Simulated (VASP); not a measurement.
**CrTe (relaxed from the wurtzite structure, space group P6_3mc): computed properties**

All values below come from PBEsol GGA, VASP's PBE PAW potentials (set 64) (plane waves; VASP).

```yaml
space_group: P6_3mc (186)
cell: a = b = 4.2736 Å, c = 7.2912 Å, α = β = 90.00°, γ = 120.00°
volume_per_atom: 28.83 Å³/atom
band gap (over mesh and band path): none (metal, semimetal or under 0.01 eV)
cell_moment: 8.00 μB
density: 5.17 g/cm³
```

```
CrTe
1.0
    4.27363     0.00000     0.00000
   -2.13681     3.70107     0.00000
    0.00000     0.00000     7.29116
Cr Te
2 2
Direct
  0.33333   0.66667   0.00509
  0.66667   0.33333   0.50509
  0.33333   0.66667   0.36991
  0.66667   0.33333   0.86991
```
Starting moments (μB, in the order of the record's atoms Cr Cr Te Te): 3.7 3.7 -0.1 -0.1.

Unless said otherwise, spin-orbit coupling is left out, though it shifts the bands of the heavy elements here.

The structure was generated: CrTe was put into the wurtzite type (P6_3mc), which need not be its known phase. It was relaxed first, which changed the volume by -12 %. Symmetry was kept, so distortions that lower it aren't found.
